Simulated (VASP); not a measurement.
# Whole or split: adsorption on fluorite HfO2(111)

Do small molecules bind whole or split on this face, and how strongly? Model: fluorite HfO2(111), 2 x 2, three triple layers.

Method: PBE with D3(BJ); plane waves and PAW (O, Hf_sv_GW), in the first sound run; inputs show where later runs differ, in VASP 6.6.1.

Most raw output is cut from this account.

### 1. The starting structure

The cell holds 36 atoms: 24 O and 12 Hf. Its edges and angles: a = 7.184 Å, b = 7.184 Å, c = 21.332 Å, α = 90.0°, β = 90.0°, γ = 120.0°. It derives from HfO2. Vacuum lies along c.

### 2. Relax the state, PBE

State “clean”: the free atoms relax, with the lowest layers held.

Level: PBE with D3(BJ); plane waves and PAW (O, Hf_sv_GW).

Contents of INCAR:

```
SYSTEM = HfO2
PREC = Normal
ENCUT = 400
EDIFF = 1E-05
NELM = 120
ISMEAR = 0
SIGMA = 0.05
LREAL = Auto
ALGO = Fast
GGA = PE
IVDW = 12
NBANDS = 172
LASPH = .TRUE.
LORBIT = 11
LWAVE = .FALSE.
LCHARG = .FALSE.
KPAR = 4
IBRION = 2
NSW = 70
ISIF = 2
EDIFFG = -0.05
POTIM = 0.4
MAXMIX = 40
IDIPOL = 3
LDIPOL = .TRUE.
DIPOL = 0.5 0.5 0.5
ISYM = 0
```

Contents of POSCAR:

```
HfO2
1.0
    7.1842048970      0.0000000000      0.0000000000
   -3.5921024480      6.2217039470      0.0000000000
    0.0000000000      0.0000000000     21.3323484160
O Hf
24 12
Selective dynamics
Direct
    0.0000000000      0.0000000000      0.3281401500  F F F
    0.0000000000      0.5000000000      0.3281401500  F F F
    0.5000000000      0.0000000000      0.3281401500  F F F
    0.5000000000      0.5000000000      0.3281401500  F F F
    0.3333333340      0.1666666670      0.3968840900  F F F
    0.3333333340      0.6666666670      0.3968840900  F F F
    0.8333333330      0.1666666670      0.3968840900  F F F
    0.8333333330      0.6666666670      0.3968840900  F F F
[... 24 atom lines left out ...]
    0.0000000000      0.0000000000      0.6374878800  T T T
    0.0000000000      0.5000000000      0.6374878800  T T T
    0.5000000000      0.0000000000      0.6374878800  T T T
    0.5000000000      0.5000000000      0.6374878800  T T T
```

Contents of KPOINTS:

```
Automatic mesh
0
Gamma
3 3 1
0 0 0
```

PAW data sets: O and Hf_sv_GW (PBE family, release 64).

Launch:

```sh
$ mpirun -np 4 vasp_std
```

Elapsed: 25 min, on 4 MPI ranks of Intel Xeon Platinum 8488C (Sapphire Rapids), shared host; peak memory 2.6 GiB.

Numbers from this step:

* energy(sigma→0) of the program: -397.2575 eV
* ionic steps: 16

### 3. Potential of the state, PBE

State “clean”: a tighter run that also writes the potential.

This step took 2 runs, the first refused by the program; the last is shown.

Level: PBE with D3(BJ); plane waves and PAW (O, Hf_sv_GW).

Contents of INCAR:

```
SYSTEM = HfO2
PREC = Normal
ENCUT = 400
EDIFF = 1E-06
NELM = 120
ISMEAR = 0
SIGMA = 0.05
LREAL = Auto
ALGO = Fast
GGA = PE
IVDW = 12
NBANDS = 172
LASPH = .TRUE.
LORBIT = 11
LWAVE = .FALSE.
LCHARG = .TRUE.
KPAR = 4
IDIPOL = 3
LDIPOL = .TRUE.
DIPOL = 0.5 0.5 0.498
LVHAR = .TRUE.
LVACPOTAV = .TRUE.
NEDOS = 1500
SYMPREC = 1E-04
```

Contents of POSCAR:

```
HfO2
1.0
    7.1842048970      0.0000000000      0.0000000000
   -3.5921024480      6.2217039470      0.0000000000
    0.0000000000      0.0000000000     21.3323484160
O Hf
24 12
Selective dynamics
Direct
    0.0000000000      0.0000000000      0.3281401500  F F F
    0.0000000000      0.5000000000      0.3281401500  F F F
    0.5000000000      0.0000000000      0.3281401500  F F F
    0.5000000000      0.5000000000      0.3281401500  F F F
    0.3333333340      0.1666666670      0.3968840900  F F F
    0.3333333340      0.6666666670      0.3968840900  F F F
    0.8333333330      0.1666666670      0.3968840900  F F F
    0.8333333330      0.6666666670      0.3968840900  F F F
[... 24 atom lines left out ...]
    0.0000024373      0.9999975024      0.6334033670  T T T
    0.0000017543      0.4999969103      0.6334031430  T T T
    0.5000021826      0.9999976916      0.6334030265  T T T
    0.5000021283      0.4999970978      0.6334030862  T T T
```

KPOINTS is that of step 2.

Launch:

```sh
$ mpirun -np 4 vasp_std
```

Wall time 3.3 min (4 MPI ranks); peak memory 2 GiB; 12 min of CPU time.

Read from the output:

- energy(sigma→0) of the program: -397.2562 eV
- highest filled level below the vacuum, upper and lower side: 6.91, 6.43 eV

### 4. Relax the state, PBE

State “HCl, whole”: the free atoms relax, with the lowest layers held.

This step took 2 runs, an earlier one stopped by its limit of time or steps; the last is shown.

Level: PBE with D3(BJ); plane waves and PAW (O, Hf_sv_GW, Cl, H).

System, named by how it was started: HCl on fluorite HfO2(111), 2 x 2, three triple layers. The cell holds 38 atoms: 24 O, 12 Hf, 1 Cl and 1 H. Cell: a = 7.184 Å, b = 7.184 Å, c = 23.592 Å, α = 90.0°, β = 90.0°, γ = 120.0°. It derives from HfO2. Vacuum lies along c.

Contents of INCAR:

```
SYSTEM = Hf12HClO24
PREC = Normal
ENCUT = 400
EDIFF = 1E-05
NELM = 120
ISMEAR = 0
SIGMA = 0.05
LREAL = Auto
ALGO = Fast
GGA = PE
IVDW = 12
NBANDS = 176
LASPH = .TRUE.
LORBIT = 11
LWAVE = .FALSE.
LCHARG = .FALSE.
KPAR = 4
IBRION = 2
NSW = 70
ISIF = 2
EDIFFG = -0.05
POTIM = 0.25
MAXMIX = 40
IDIPOL = 3
LDIPOL = .TRUE.
DIPOL = 0.5 0.5 0.465
ISYM = 0
```

Contents of POSCAR:

```
Hf12HClO24
1.0
    7.1842048970      0.0000000000      0.0000000000
   -3.5921024480      6.2217039470      0.0000000000
    0.0000000000      0.0000000000     23.5919561660
O Hf Cl H
24 12 1 1
Selective dynamics
Direct
    0.0000000000      0.0000000000      0.2967113010  F F F
    0.0000000000      0.5000000000      0.2967113010  F F F
    0.5000000000      0.0000000000      0.2967113010  F F F
    0.5000000000      0.5000000000      0.2967113010  F F F
    0.3333333340      0.1666666670      0.3588710330  F F F
    0.3333333340      0.6666666670      0.3588710330  F F F
    0.8333333330      0.1666666670      0.3588710330  F F F
    0.8333333330      0.6666666670      0.3588710330  F F F
[... 26 atom lines left out ...]
    0.5006456493      0.0012794584      0.5779832703  T T T
    0.4919168986      0.4952071366      0.5743698565  T T T
    0.0383331353      0.0783991264      0.7051534184  T T T
    0.1229941203      0.2445936450      0.6607514227  T T T
```

KPOINTS is that of step 3.

PAW data sets: O, Hf_sv_GW, Cl and H (PBE family, release 64).

Launch:

```sh
$ mpirun -np 4 vasp_std
```

Run time: 68 min. Hardware: 4 MPI ranks; peak memory 3 GiB.

Read from the output:

* energy(sigma→0) of the program: -405.1846 eV
* ionic steps: 54

### 5. Potential of the state, PBE

State “HCl, whole”: a tighter run that also writes the potential.

Level: PBE with D3(BJ); plane waves and PAW (O, Hf_sv_GW, Cl, H).

Contents of INCAR:

```
SYSTEM = Hf12HClO24
PREC = Normal
ENCUT = 400
EDIFF = 1E-06
NELM = 120
ISMEAR = 0
SIGMA = 0.05
LREAL = Auto
ALGO = Fast
GGA = PE
IVDW = 12
NBANDS = 176
LASPH = .TRUE.
LORBIT = 11
LWAVE = .FALSE.
LCHARG = .FALSE.
KPAR = 4
IDIPOL = 3
LDIPOL = .TRUE.
DIPOL = 0.5 0.5 0.463
LVHAR = .TRUE.
LVACPOTAV = .TRUE.
NEDOS = 1500
```

Contents of POSCAR:

```
Hf12HClO24
1.0
    7.1842048970      0.0000000000      0.0000000000
   -3.5921024480      6.2217039470      0.0000000000
    0.0000000000      0.0000000000     23.5919561660
O Hf Cl H
24 12 1 1
Selective dynamics
Direct
    0.0000000000      0.0000000000      0.2967113010  F F F
    0.0000000000      0.5000000000      0.2967113010  F F F
    0.5000000000      0.0000000000      0.2967113010  F F F
    0.5000000000      0.5000000000      0.2967113010  F F F
    0.3333333340      0.1666666670      0.3588710330  F F F
    0.3333333340      0.6666666670      0.3588710330  F F F
    0.8333333330      0.1666666670      0.3588710330  F F F
    0.8333333330      0.6666666670      0.3588710330  F F F
[... 26 atom lines left out ...]
    0.5025665095      0.0049437161      0.5764731467  T T T
    0.5034435978      0.5071206921      0.5711545529  T T T
    0.0099786042      0.0195734397      0.6872593083  T T T
    0.1772442246      0.3540418940      0.6606409504  T T T
```

KPOINTS is that of step 4.

Launch:

```sh
$ mpirun -np 4 vasp_std
```

It took 6.6 min on 4 MPI ranks; peak memory 2.7 GiB.

Numbers from this step:

| Property | Result |
| --- | --- |
| energy(sigma→0) of the program | -405.1847 eV |
| highest filled level below the vacuum, upper and lower side | 7.37, 6.44 eV |

### 6. Free molecule: HCl, PBE

Each gas relaxes alone in a box.

Level: PBE with D3(BJ); plane waves and PAW (Cl, H).

System, named by how it was started: HCl. The cell holds 2 atoms: 1 Cl and 1 H. Its edges and angles: a = 10.000 Å, b = 10.500 Å, c = 13.000 Å, α = 90.0°, β = 90.0°, γ = 90.0°. Vacuum lies along a, b and c.

Contents of INCAR:

```
SYSTEM = HCl
PREC = Normal
ENCUT = 400
EDIFF = 1E-05
NELM = 120
ISMEAR = 0
SIGMA = 0.01
LREAL = .FALSE.
ALGO = Normal
GGA = PE
IVDW = 12
NBANDS = 10
LORBIT = 11
LWAVE = .FALSE.
LCHARG = .FALSE.
NCORE = 4
IBRION = 2
NSW = 60
ISIF = 2
EDIFFG = -0.03
POTIM = 0.4
MAXMIX = 40
ISYM = 0
```

Contents of POSCAR:

```
HCl
1.0
   10.0000000000      0.0000000000      0.0000000000
    0.0000000000     10.5000000000      0.0000000000
    0.0000000000      0.0000000000     13.0000000000
Cl H
1 1
Direct
    0.5000000000      0.5000000000      0.5492307700
    0.5000000000      0.5000000000      0.4507692300
```

Contents of KPOINTS:

```
Automatic mesh
0
Gamma
1 1 1
0 0 0
```

Potentials, in the order of the species: Cl and H (PBE family, release 64).

Launch:

```sh
$ mpirun -np 4 vasp_gam
```

Elapsed: 9.2 s, on 4 MPI ranks; peak memory 0.82 GiB; 29 s of CPU time.

Read from the output:

- energy(sigma→0) of the program: -6.1026 eV
- ionic steps: 3

### 7. Other level, r2SCAN+rVV10

The geometry is held, and the energy is taken at another level.

Level: r2SCAN with rVV10; plane waves and PAW (O, Hf_sv_GW, Cl, H).

System, named by how it was started: HCl on fluorite HfO2(111), 2 x 2, three triple layers. The cell holds 38 atoms: 24 O, 12 Hf, 1 Cl and 1 H. Cell: a = 7.184 Å, b = 7.184 Å, c = 23.592 Å, α = 90.0°, β = 90.0°, γ = 120.0°. It derives from HfO2. Vacuum lies along c.

Contents of INCAR:

```
SYSTEM = Hf12HClO24
PREC = Normal
ENCUT = 400
EDIFF = 1E-05
NELM = 120
ISMEAR = 0
SIGMA = 0.05
LREAL = Auto
ALGO = Normal
METAGGA = R2SCAN
LUSE_VDW = .TRUE.
IVDW_NL = 2
BPARAM = 11.95
CPARAM = 0.0093
LASPH = .TRUE.
NBANDS = 176
LORBIT = 11
LWAVE = .FALSE.
LCHARG = .FALSE.
KPAR = 4
IDIPOL = 3
LDIPOL = .TRUE.
DIPOL = 0.5 0.5 0.463
ISYM = 0
```

Contents of POSCAR:

```
Hf12HClO24
1.0
    7.1842048970      0.0000000000      0.0000000000
   -3.5921024480      6.2217039470      0.0000000000
    0.0000000000      0.0000000000     23.5919561660
O Hf Cl H
24 12 1 1
Selective dynamics
Direct
    0.0000000000      0.0000000000      0.2967113010  F F F
    0.0000000000      0.5000000000      0.2967113010  F F F
    0.5000000000      0.0000000000      0.2967113010  F F F
    0.5000000000      0.5000000000      0.2967113010  F F F
    0.3333333340      0.1666666670      0.3588710330  F F F
    0.3333333340      0.6666666670      0.3588710330  F F F
    0.8333333330      0.1666666670      0.3588710330  F F F
    0.8333333330      0.6666666670      0.3588710330  F F F
[... 26 atom lines left out ...]
    0.5025665095      0.0049437161      0.5764731467  T T T
    0.5034435978      0.5071206921      0.5711545529  T T T
    0.0099786042      0.0195734397      0.6872593083  T T T
    0.1772442246      0.3540418940      0.6606409504  T T T
```

Contents of KPOINTS:

```
Automatic mesh
0
Gamma
3 3 1
0 0 0
```

Potentials, in the order of the species: O, Hf_sv_GW, Cl and H (PBE family, release 64).

Launch:

```sh
$ mpirun -np 4 vasp_std
```

The job ended after 13 min (4 MPI ranks; peak memory 5 GiB; 52 min of CPU time).

Read from the output:

```
energy(sigma→0) of the program : -850.7446 eV
```

### 8. The energy by hand

For “HCl, whole”, from the relaxed energies at PBE+D3(BJ): [-405.185 − (-397.257) − (1) × (-6.103)] = -1.82 eV.

### 9. The table

LASPH is off in runs at PBE and on in runs at PBE and r2SCAN; a level named twice has it in cells with d or f elements alone.

The other members went through these steps as far as the tables show, with one cutoff; 31 runs are not shown, of which 12 ended short or failed. The session took 76 core hours (wall time by ranks) on a shared machine.

Adsorption energy against the free molecule; static energies, no zero-point or thermal terms; level: Fermi level of a metal, highest filled level otherwise.

| state | from state | gas taken up (+) or given off (-) | energy, PBE+D3(BJ) (eV) | energy, r2SCAN+rVV10 (eV) |
| --- | --- | --- | --- | --- |
| clean |  |  |  |  |
| H2O, split | clean | +1 H2O | -1.54 | -1.74 |
| HCl, whole | clean | +1 HCl | -1.82 | -1.99 |
| HCl, split | clean | +1 HCl | -1.83 | -1.99 |
| CH3OH, split | clean | +1 CH3OH | -1.72 | -1.90 |
| H2S, split | clean | +1 H2S | -1.33 | -1.42 |

A blank entry does not apply, was not run or did not finish.

| state | level below the vacuum (eV) | gap (eV) | nearest pair between the added atoms and the rest | its distance (Å) | residual force where the relaxation ended short (eV/Å) |
| --- | --- | --- | --- | --- | --- |
| clean | 6.91 | 4.18 |  |  |  |
| H2O, split | 6.52 | 4.24 | H-O | 1.00 |  |
| HCl, whole | 7.37 | 4.15 | H-O | 0.98 |  |
| HCl, split | 7.38 | 4.13 | H-O | 0.98 | 0.07 |
| CH3OH, split | 6.14 | 4.15 | H-O | 1.00 |  |
| H2S, split | 6.53 | 3.36 | H-O | 1.00 |  |

### 10. Results

* H2O, split: binding -1.54 eV
* HCl, whole: binding -1.82 eV
* HCl, split: binding -1.83 eV
* CH3OH, split: binding -1.72 eV
* H2S, split: binding -1.33 eV

What this shows: At PBE+D3(BJ), taking the lower tabled end of each molecule, HCl binds most strongly (-1.83 eV) and, of those with both ends, HCl least (-1.83 eV). For HCl both starts end within 0.05 eV of each other. The names give the start; a molecule may split or join in the relaxation. HCl started whole and ended with a hydrogen bound to the surface. r2SCAN+rVV10 on the same geometries moves the energies by -0.20 to -0.08 eV. The level below the vacuum on the upper side spans 6.14 eV (“CH3OH, split”) to 7.38 eV (“HCl, split”). Vacuum levels are VASP's own where it printed one and read from the planar potential otherwise; the two differ by up to about 0.05 eV, so smaller differences between rows mean nothing. Begun but not finished, and so missing from tables and rankings: H2O, whole, CH3OH, whole and H2S, whole. Relaxations that ended short were kept, and marked by their residual force, under a picked 0.12 eV/Å. LASPH was not set alike in all relaxations (it was off for H2O, HCl, CH3OH and H2S), an untested inconsistency in the differences. Energies that differ by a few hundredths of an eV are ties at this force threshold. One start was relaxed for each state, in a small cell at high coverage; entropy of the gases, which favours steps that give off gas, is left out.

[Lines on the potential files, build, host, timing and source positions are cut from VASP's logs without a mark.]

[Logs are printed without paths, hosts, clocks, repeated set-up lines and the standing remarks that a program may print on its own settings, such as how far it seeks lower states.]

[Hosts, paths, dates, database ids (printed as entryN), source tags and the programs' standing remarks are cut or masked in the printed files.]

[In band tables of VASP the shares of atoms and orbitals are scaled to a sum of 1 inside the atoms' spheres.]
